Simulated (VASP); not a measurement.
# Pd (R-3m) in VASP: notebook

The runs below take Pd through single point, with PBE.

All numbers are computed with VASP 6.6.1; they aren't measurements. Logs are shortened: lines on timing, memory, paths and dates and some standing lists are left out, and cuts for length are marked.

## (1) The cell of the first run

The structure is trigonal, space group R-3m (No. 166). Conventional cell: a = 2.737 Å, b = 2.737 Å, c = 6.908 Å, α = 90.00°, β = 90.00°, γ = 120.00°. Within 3.6 Å of Pd (site symmetry -3m) lie 12 Pd at 2.74 to 2.79 Å.

## (2) Single point, PBE

The input, INCAR:

```
  PREC = Accurate
  ENCUT = 520
  EDIFF = 1E-6
  ISMEAR = -1
  SIGMA = 0.1
  LREAL = False
  LASPH = True
  NELM = 100
  ALGO = Normal
  ISIF = 2
  LWAVE = False
  LCHARG = False
  GGA = PE
  NBANDS = 22
```

The input, KPOINTS:

```
Automatic mesh
0
Gamma
  18 18 5
```

The input, POSCAR:

```
Pd
1.0
    2.7370000000      0.0000000000      0.0000000000
   -1.3685000000      2.3703115302      0.0000000000
    0.0000000000      0.0000000000      6.9082989109
Pd
3
Direct
    0.0000000000      0.0000000000      0.0000000000
    0.3333333333      0.6666666667      0.3333333333
    0.6666666667      0.3333333333      0.6666666667
```

Potentials or basis: VASP PAW PBE potentials, release 64 (Pd).

Started as:

```
cat potpaw_PBE.64/Pd/POTCAR > POTCAR
mpirun -np 1 vasp_std > vasp.out
```

OUTCAR:

```text
PREC = Accurate
   ENCUT = 520
   EDIFF = 1E-6
   ISMEAR = -1
   LREAL = False
   LASPH = True
   NELM = 100
   ISIF = 2
   GGA = PE

 ion  position               nearest neighbor table
   1  0.000  0.000  0.000-   2 2.79   3 2.79   3 2.79   2 2.79   3 2.79   2 2.79
   2  0.333  0.667  0.333-   1 2.79   1 2.79   1 2.79   3 2.79   3 2.79   3 2.79
   3  0.667  0.333  0.667-   1 2.79   1 2.79   1 2.79   2 2.79   2 2.79   2 2.79

  LATTYP: Found a hexagonal cell.
 ALAT       =     2.7370000000
 C/A-ratio  =     2.5240405228

  Lattice vectors:

 A1 = (   2.7370000000,   0.0000000000,   0.0000000000)
 A2 = (  -1.3685000000,   2.3703115302,   0.0000000000)
 A3 = (   0.0000000000,   0.0000000000,   6.9082989109)

Analysis of symmetry for initial positions (statically):
=====================================================================
 Subroutine PRICEL returns following result:

  LATTYP: Found a trigonal (rhomboedric) cell.
 ALAT       =     2.7928102300
 COS(alpha) =     0.5197838674

  Lattice vectors:

 A1 = (   1.3684999999,  -0.7901038433,   2.3027663034)
 A2 = (  -0.0000000001,   1.5802076869,   2.3027663034)
 A3 = (  -1.3684999997,  -0.7901038436,   2.3027663041)

   3 primitive cells build up your supercell.

 Routine SETGRP: Setting up the symmetry group for a
 hexagonal supercell.

 Subroutine GETGRP returns: Found 12 space group operations
 (whereof 12 operations were pure point group operations)
 out of a pool of 24 trial point group operations.

The static configuration has the point symmetry D_3d.

Analysis of symmetry for dynamics (positions and initial velocities):
=====================================================================
 Subroutine PRICEL returns following result:

  LATTYP: Found a trigonal (rhomboedric) cell.
 ALAT       =     2.7928102300
 COS(alpha) =     0.5197838674

  Lattice vectors:

 A1 = (   1.3684999999,  -0.7901038433,   2.3027663034)
 A2 = (  -0.0000000001,   1.5802076869,   2.3027663034)
 A3 = (  -1.3684999997,  -0.7901038436,   2.3027663041)

   3 primitive cells build up your supercell.

 Routine SETGRP: Setting up the symmetry group for a
 hexagonal supercell.

 Subroutine GETGRP returns: Found 12 space group operations
 (whereof 12 operations were pure point group operations)
 out of a pool of 24 trial point group operations.

The dynamic configuration has the point symmetry D_3d.

 Subroutine INISYM returns: Found 12 space group operations
 (whereof 12 operations are pure point group operations),
 and found     3 'primitive' translations

----------------------------------------------------------------------------------------

                                     Primitive cell

  volume of cell :      14.9393

  direct lattice vectors                    reciprocal lattice vectors
     1.368500000 -0.790103843  2.302766303     0.365363537 -0.210942736  0.144753435
    -0.000000000  1.580207687  2.302766303    -0.000000000  0.421885473  0.144753435
    -1.368500000 -0.790103844  2.302766304    -0.365363537 -0.210942736  0.144753435

  length of vectors
     2.792810230  2.792810230  2.792810231     0.446027924  0.446027924  0.446027924

  position of ions in fractional coordinates (direct lattice)
     0.000000000  0.000000000  0.000000000

  ion indices of the primitive-cell ions
   primitive index   ion index
                 1           1

----------------------------------------------------------------------------------------

 KPOINTS: Automatic mesh

Automatic generation of k-mesh.
 Grid dimensions read from file:
 generate k-points for:   18   18    5

 Generating k-lattice:

  Cartesian coordinates                     Fractional coordinates (reciprocal lattice)
     0.020297974  0.011719041  0.000000000     0.055555556  0.000000000  0.000000000
     0.000000000  0.023438082  0.000000000     0.000000000  0.055555556  0.000000000
     0.000000000  0.000000000  0.028950687     0.000000000  0.000000000  0.200000000

  Length of vectors
     0.023438082  0.023438082  0.028950687

  Shift w.r.t. Gamma in fractional coordinates (k-lattice)
     0.000000000  0.000000000  0.000000000

 Subroutine IBZKPT returns following result:
 ===========================================

 Found    165 irreducible k-points:

 Following reciprocal coordinates:
            Coordinates               Weight
  0.000000  0.000000  0.000000      1.000000
  0.055556 -0.000000  0.000000      6.000000
  0.111111 -0.000000  0.000000      6.000000
  0.166667 -0.000000  0.000000      6.000000
  0.222222 -0.000000  0.000000      6.000000
  0.277778  0.000000  0.000000      6.000000
[... 16 lines left out ...]
  0.333333  0.111111  0.000000     12.000000
  0.388889  0.111111  0.000000     12.000000
 [... further k-points ...]
   k-points           NKPTS =    165   k-points in BZ     NKDIM =    165   number of bands    NBANDS=     22
   number of dos      NEDOS =    301   number of ions     NIONS =      3
   total plane-waves  NPLWV =  21600
   dimension x,y,z NGX =    20 NGY =   20 NGZ =   54
   dimension x,y,z NGXF=    40 NGYF=   40 NGZF=  108
   ions per type =               3
   NGX,Y,Z   is equivalent  to a cutoff of  12.15, 12.15, 12.99 a.u.
   NGXF,Y,Z  is equivalent  to a cutoff of  24.30, 24.30, 25.99 a.u.
 SYSTEM =  unknown system
   PREC   = accura    normal or accurate (medium, high low for compatibility)
   ISTART =      0    job   : 0-new  1-cont  2-samecut
   ICHARG =      2    charge: 1-file 2-atom 10-const
   ISPIN  =      1    spin polarized calculation?
   LNONCOLLINEAR =      F non collinear calculations
   LSORBIT =      F    spin-orbit coupling
   LASPH  =      T    aspherical Exc in radial PAW
   ENCUT  =  520.0 eV  38.22 Ry    6.18 a.u.   5.09  5.09 12.84*2*pi/ulx,y,z
   NELM   =    100;   NELMIN=  2; NELMDL= -5     # of ELM steps
   EDIFF  = 0.1E-05   stopping-criterion for ELM
   LREAL  =      F    real-space projection
   EDIFFG = 0.1E-04   stopping-criterion for IOM
   NSW    =      0    number of steps for IOM
   IBRION =     -1    ionic relax: 0-MD 1-quasi-New 2-CG
   NFREE  =      0    steps in history (QN), initial steepest desc. (CG)
   ISIF   =      2    stress and relaxation
   ISYM   =      2    0-nonsym 1-usesym 2-fastsym
   POTIM  = 0.5000    time-step for ionic-motion
   TEBEG  =    0.0;   TEEND  =   0.0 temperature during run
   PSTRESS=    0.0 pullay stress
   NELECT =      30.0000    total number of electrons
   NUPDOWN=      -1.0000    fix difference up-down
   EMIN   =  10.00;   EMAX   =-10.00  energy-range for DOS
   EFERMI =   0.00;   METHOD = LEGACY
   ISMEAR =    -1;   SIGMA  =   0.10  broadening in eV -4-tet -1-fermi 0-gaus
   EFERMI_NEDOS =   21; number of points for ismear=-14 and -15
   IALGO  =     38    algorithm
   IMIX   =      4    mixing-type and parameters
     AMIX     =   0.40;   BMIX     =  1.00
     AMIX_MAG =   1.60;   BMIX_MAG =  1.00
  volume/ion in A,a.u.               =      14.94       100.82
  Fermi-wavevector in a.u.,A,eV,Ry     =   1.432072  2.706223 27.903232  2.050830
  Thomas-Fermi vector in A             =   2.551739
   LORBIT       =      0    0 simple, 1 ext, 2 COOP (PROOUT), +10 PAW based schemes
   GGA     = PE    functional components
   LHFCALC =     F    Hartree Fock is set to
   AEXX    =    0.0000 exact exchange contribution
   IVDW    =     0    specifies the selected vdW correction
   LEPSILON=     F    determine dielectric tensor
   LRPA    =     F    only Hartree local field effects (RPA)
 non-spin polarized calculation
  energy-cutoff  :      520.00
  volume of cell :       44.82
 maximum number of plane-waves:      1221
   NGX = 11   NGY = 11   NGZ = 25

 number of electron      30.0000000 magnetization

 Free energy of the ion-electron system (eV)
  ---------------------------------------------------
  ext. energy  EPLUGINS =         0.00000000
  ---------------------------------------------------
  free energy    TOTEN  =       -15.73395984 eV

  energy without entropy =      -15.54789313  energy(sigma->0) =      -15.64092649

 E-fermi :   9.5953     XC(G=0): -13.1050

 val. band max:        9.5916785455   @ k =   0.2222   0.1667   0.4000
 cond. band min:       9.5965662873   @ k =   0.1111  -0.0000   0.0000
 fundamental gap:      0.0048877418
 Fermi energy:         9.5952886393

 k-point     1 :       0.0000    0.0000    0.0000
  band No.  band energies     occupation
      1       2.5286      2.00000
      2       4.4031      2.00000
      3       4.4031      2.00000
      4       6.6110      2.00000
      5       6.8632      2.00000
      6       6.8632      2.00000
[... 14 lines left out ...]
     21      26.7276      0.00000
     22      27.2091      0.00000

 k-point     2 :       0.0556   -0.0000    0.0000
  band No.  band energies     occupation
      1       2.6302      2.00000
      2       4.4871      2.00000
      3       4.4923      2.00000
      4       6.6484      2.00000
      5       6.8197      2.00000
      6       6.8732      2.00000
[... 14 lines left out ...]
     21      26.8468      0.00000
     22      27.2470      0.00000

 k-point     3 :       0.1111   -0.0000    0.0000
  band No.  band energies     occupation
      1       2.9259      2.00000
      2       4.7053      2.00000
      3       4.7551      2.00000
      4       6.6784      2.00000
      5       6.7352      2.00000
      6       6.7530      2.00000
[... 14 lines left out ...]
     21      26.8606      0.00000
     22      27.1536      0.00000

 k-point     4 :       0.1667   -0.0000    0.0000
  band No.  band energies     occupation
      1       3.3840      2.00000
      2       4.9456      2.00000
      3       5.1593      2.00000
      4       6.2989      2.00000
      5       6.4802      2.00000
      6       6.5245      2.00000
[... 14 lines left out ...]
     21      25.4946      0.00000
     22      27.2818      0.00000

 k-point     5 :       0.2222   -0.0000    0.0000
  band No.  band energies     occupation
      1       3.9334      2.00000
      2       5.0273      2.00000
      3       5.5869      2.00000
      4       5.7733      2.00000
      5       6.2265      2.00000
      6       6.3910      2.00000
[... 417 lines left out ...]
 k-point    22 :       0.2778    0.1111    0.0000
  band No.  band energies     occupation
      1       4.9207      2.00000
      2       5.0147      2.00000
      3       5.1089      2.00000
      4       5.5260      2.00000
      5       5.9840      2.00000
      6       6.4248      2.00000
[... 14 lines left out ...]
     21      22.8227      0.00000
     22      22.8822      0.00000

 k-point    23 :       0.3333    0.1111    0.0000
  band No.  band energies     occupation
      1       4.6779      2.00000
      2       4.9110      2.00000
      3       5.0805      2.00000
      4       5.3310      2.00000
      5       5.9543      2.00000
      6       6.5739      2.00000
[... 14 lines left out ...]
     21      21.5939      0.00000
     22      22.3245      0.00000

 k-point    24 :       0.3889    0.1111    0.0000
  band No.  band energies     occupation
      1       4.5222      2.00000
      2       4.7878      2.00000
      3       5.0803      2.00000
      4       5.1879      2.00000
      5       6.0112      2.00000
      6       6.3413      2.00000
[... 14 lines left out ...]
     21      20.5763      0.00000
     22      21.7808      0.00000

 [... further k-points ...]
[... 5 lines left out ...]
  --------------------------------------------------------------------------------------
  -------------------------------------------------------------------------------------
  Total        1.7886528      1.7886528      0.3953060      0.0000000     -0.0000000      0.0000000
  in kB       63.9418611     63.9418611     14.1316413      0.0000000     -0.0000000      0.0000000
  external PRESSURE =      47.3384545 kB  Pullay stress =       0.0000000 kB

 VOLUME and BASIS-vectors are now :
 -----------------------------------------------------------------------------
  energy-cutoff  :      520.00
  volume of cell :       44.82
      direct lattice vectors                 reciprocal lattice vectors
     2.737000000  0.000000000  0.000000000     0.365363537  0.210942736  0.000000000
    -1.368500000  2.370311530  0.000000000     0.000000000  0.421885473  0.000000000
     0.000000000  0.000000000  6.908298911     0.000000000  0.000000000  0.144753435

 POSITION                                       TOTAL-FORCE (eV/Angst)
 -----------------------------------------------------------------------------------
      0.00000      0.00000      0.00000        -0.000000     -0.000000     -0.000000
     -0.00000      1.58021      2.30277         0.000000     -0.000000     -0.000000
      1.36850      0.79010      4.60553         0.000000      0.000000      0.000000
 -----------------------------------------------------------------------------------
    total drift:                               -0.000000      0.000000      0.000000

  FREE ENERGIE OF THE ION-ELECTRON SYSTEM (eV)
  ---------------------------------------------------
  free  energy   TOTEN  =       -15.7339598419 eV

  energy  without entropy=      -15.5478931289  energy(sigma->0) =      -15.64092649
```

It took 2.6 min on 1 thread of Intel Xeon Platinum 8259CL at 2.50GHz (Skylake/Cascade Lake), shared host; peak memory 0.25 GiB.

Results:

| Item | Value |
| --- | --- |
| Free energy | -15.7340 eV |
| Pressure | 4.7 GPa |
| Band gap on the k mesh | zero (band 15 reaches 9.86 eV, above the bottom of band 16 at 8.76 eV) |

## (3) Single point, PBE

This run uses another cell than the first one, of 15.04 Å³/atom, 1.006 times its volume.

The input, INCAR:

```
SYSTEM = Pd
ALGO = Normal
EDIFF = 1E-6
ENCUT = 520
GGA = PE
ISIF = 2
ISMEAR = -1
LASPH = .True.
LCHARG = .False.
LREAL = .False.
LWAVE = .False.
NBANDS = 22
NELM = 60
PREC = Accurate
SIGMA = 0.1
```

The input, KPOINTS:

```
k-points
0
Gamma
  18 18 5
  0 0 0
```

POSCAR: that of step 2 with these lines changed.

```diff
@@ -4,3 +4,3 @@
    -1.3685000000      2.3703115302      0.0000000000
-    0.0000000000      0.0000000000      6.9082989109
+    0.0000000000      0.0000000000      6.9526891035
 Pd
```

Potentials or basis: VASP PAW PBE potentials, release 64 (Pd).

Started as:

```
cat potpaw_PBE.64/Pd/POTCAR > POTCAR
mpirun -np 1 vasp_std > vasp.out
```

Run time: 2.5 min. Hardware: 1 thread of Intel Xeon Platinum 8259CL at 2.50GHz (Skylake/Cascade Lake), shared host; peak memory 0.25 GiB.

The run converged. Its results:

| Quantity | Value |
| --- | --- |
| Free energy | -15.7351 eV |
| Pressure | 3.6 GPa |
| Band gap on the k mesh | zero (band 15 reaches 9.75 eV, above the bottom of band 16 at 8.68 eV) |

Stress tensor (GPa, compression positive):
```
 5.58  0.00  0.00
 0.00  5.58  0.00
 0.00  0.00 -0.34
```

Levels at points of the mesh, in eV from the Fermi level:
```tsv
k point	band 11	band 12	band 13	band 14	band 15	band 16	band 17	band 18	band 19	band 20
(0.00, 0.00, 0.00)	-1.83	-1.83	-1.20	-1.20	-0.58	-0.58	-0.58	-0.58	10.60	10.60
(0.50, 0.00, 0.00)	-0.10	0.09	0.09	0.26	0.27	3.07	3.07	3.33	8.01	8.01
```
